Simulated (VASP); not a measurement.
Here is the system:

```
CELL_PARAMETERS angstrom
      3.56409     0.00000     0.00000
      0.00000     3.56409     0.00000
      0.00000     0.00000     3.56409
ATOMIC_POSITIONS crystal
  Al 0.00000 0.00000 0.00000
  Ni 0.00000 0.50000 0.50000
  Ni 0.50701 0.00000 0.50000
  Ni 0.50000 0.50000 0.00000
```
Starting moments (μB, in the order of the record's atoms Al Ni Ni Ni): 0.0 0.3 0.3 0.3.

Calculation: PBE GGA, VASP's PBE PAW potentials (set 64) (plane waves; VASP). Numerical set-up: 480 eV cut-off, 8×8×8 Γ-centred mesh, first-order Methfessel-Paxton smearing of 0.10 eV, potentials Al Ni.

What does the run give for the cell moment, energy per atom (σ→0), largest force, band gap (on the k-mesh) with the smallest direct gap where there is one?

```
Quantity                                                     Value
------------------------  ----------------------------------------
band gap (on the k-mesh)  none (metal, semimetal or under 0.01 eV)
cell moment                                                0.75 μB
energy per atom (σ→0)                               -5.473 eV/atom
largest force                                           0.211 eV/Å
```

Give the moment on each site (PAW-sphere projection).

| site | moment (μB) |
|---|---|
| Al1 | -0.01 |
| Ni2 | 0.27 |
| Ni3 | 0.27 |
| Ni4 | 0.27 |

The compound is Ni3Al in the L1_2 structure. This cell was strained or had an atom moved on purpose.
